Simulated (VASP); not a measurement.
Given:

```yaml
crystal:
  lattice:
    - [0.00000, 1.75634, 1.75634]
    - [1.75634, 0.00000, 1.75634]
    - [1.75634, 1.75634, 0.00000]
  atoms:
    - { symbol: Ni, position: [0.00000, 0.00000, 0.00000], spin: 0.6 }
```

Method: PBE GGA, VASP's PBE PAW potentials (set 64) (plane waves; VASP). Numerical set-up: 480 eV cut-off, 22×22×22 Γ-centred mesh, first-order Methfessel-Paxton smearing of 0.10 eV, potentials Ni.

Stress in GPa, positive for a compressed cell; the cube axes lie along x, y and z, and the ions stay on their sites.

```
strain          σxx    σyy    σzz
------------  -----  -----  -----
none           0.93   0.93   0.93
εzz = +0.5 %   0.15   0.15  -0.48
εzz = -0.5 %   1.75   1.75   2.38
εzz = +1.0 %  -0.60  -0.60  -1.87
εzz = -1.0 %   2.60   2.60   3.85
εzz = +1.5 %  -1.32  -1.32  -3.22
εzz = -1.5 %   3.49   3.49   5.35
εzz = +2.0 %  -2.01  -2.01  -4.53
εzz = -2.0 %   4.41   4.41   6.88
```

Q: Fit C11 and C12 to these rows, and predict the stress for εzz = +2.5 %.

A: Least squares on Δσ_i = −C11 ε_i − C12 (ε_j + ε_k) over all components shown gives C11 = 285 GPa and C12 = 160 GPa, and so σxx, σyy, σzz = -3.08, -3.08, -6.21 GPa. The run gave -2.69, -2.69, -5.79 GPa; the difference holds the non-linear terms and numerical noise.

Left out are shears, moved atoms, failed runs and, from the fit, strains over 2.5 %.

The compound is Ni in the fcc structure. The spin order is the one that the start imposed; others were not tried in this run.
